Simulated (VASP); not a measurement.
Computed with r2SCAN meta-GGA, VASP's PBE PAW potentials (set 64) (plane waves; VASP).

A VASP calculation is set up with these files.

File KPOINTS_OPT:
```
k-points along high-symmetry lines
10
Line-mode
Reciprocal
  0.000000   0.000000   0.000000 ! GAMMA
  0.500000   0.000000   0.500000 ! X

  0.500000   0.000000   0.500000 ! X
  0.625000   0.250000   0.625000 ! U

  0.375000   0.375000   0.750000 ! K
  0.000000   0.000000   0.000000 ! GAMMA

  0.000000   0.000000   0.000000 ! GAMMA
  0.500000   0.500000   0.500000 ! L

  0.500000   0.500000   0.500000 ! L
  0.500000   0.250000   0.750000 ! W

  0.500000   0.250000   0.750000 ! W
  0.500000   0.000000   0.500000 ! X
```

**KPOINTS**
```
Automatic mesh
0
Gamma
9 9 9
0 0 0
```

File POSCAR:
```
NaBr
1
    0.0000000000     2.9683366300     2.9683366300
    2.9683366300    -0.0000000000     2.9683366300
    2.9683366300     2.9683366300    -0.0000000000
Na Br
1 1
Direct
  0.0000000000   0.0000000000   0.0000000000
  0.5000000000   0.5000000000   0.5000000000
```

### INCAR
```
NELM = 100
ALGO = Normal   # blocked Davidson
ISMEAR = -5
LWAVE = .FALSE.
LORBIT = 11   # lm-projected
NEDOS = 601
EDIFF = 1E-7   # SCF stop (eV)
PREC = Accurate
LREAL = .FALSE.   # projection in real space or not
LASPH = .TRUE.
LMIXTAU = .TRUE.
SYSTEM = NaBr
LMAXMIX = 4   # l cut-off of mixed one-centre charges
LCHARG = .FALSE.
METAGGA = R2SCAN
ISIF = 2   # forces and stress, cell fixed
ENCUT = 520   # plane-wave cut-off (eV)
```

POTCAR, in this order: Na_pv Br (PBE.64 set). Program: vasp_std.

**Question.** Estimate the energy per atom (σ→0), band gap (over mesh and band path).

**Answer.** 
```
Property                                     Result
----------------------------------  ---------------
energy per atom (σ→0)               -10.223 eV/atom
band gap (over mesh and band path)          5.02 eV
```

**OSZICAR**
```
...
DAV:  17    -0.204464898528E+02    0.31667E-05   -0.38242E-07   920   0.639E-03    0.768E-03
DAV:  18    -0.204464873812E+02    0.24716E-05   -0.46909E-07   782   0.994E-03    0.360E-03
DAV:  19    -0.204464832235E+02    0.41577E-05   -0.48350E-07   782   0.617E-03    0.250E-04
DAV:  20    -0.204464835916E+02   -0.36812E-06   -0.83931E-08   797   0.366E-03    0.717E-04
DAV:  21    -0.204464836398E+02   -0.48199E-07   -0.36073E-08   745   0.233E-03
   1 F= -.20446484E+02 E0= -.20446484E+02  d E =0.000000E+00
       N       E                     dE             ncg
       N       E                     dE             ncg
```

The compound is NaBr in the rock salt structure. It was relaxed first.
